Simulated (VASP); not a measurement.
Magnetocrystalline anisotropy of MnPd (space group P4/mmm) from spin-orbit runs on the fixed collinear density, with SAXIS along Cartesian [0 0 1] and [1 0 0].

Consider the following.

```xyz
2
Lattice="2.9832 0.0000 0.0000 0.0000 2.9832 0.0000 0.0000 0.0000 3.3936" Properties=species:S:1:pos:R:3 pbc="T T T"
Mn     0.0000     0.0000     0.0000
Pd     1.4916     1.4916     1.6968
```

Computed with PBE GGA with spin-orbit coupling, VASP's PBE PAW potentials (set 64) (plane waves; VASP 6.6.1). Settings: 400 eV cut-off, 14×14×12 Γ-centred mesh, tetrahedra with Blöchl corrections, potentials Mn_pv Pd.

With one Mn atom per cell, all Mn moments are parallel (ferromagnetic order). MnPd's antiferromagnetic ground state needs a larger cell and isn't treated here.

Such energies are good to about 0.2 meV per cell.

Problem. Which of the two axes is easier, and by how much?

Solution. The two differ by 0.07 meV per cell, which is within the numerical noise.

The structure comes from a computed database's MnPd entry (P4/mmm); how it stands against other phases isn't given here. It was relaxed first.
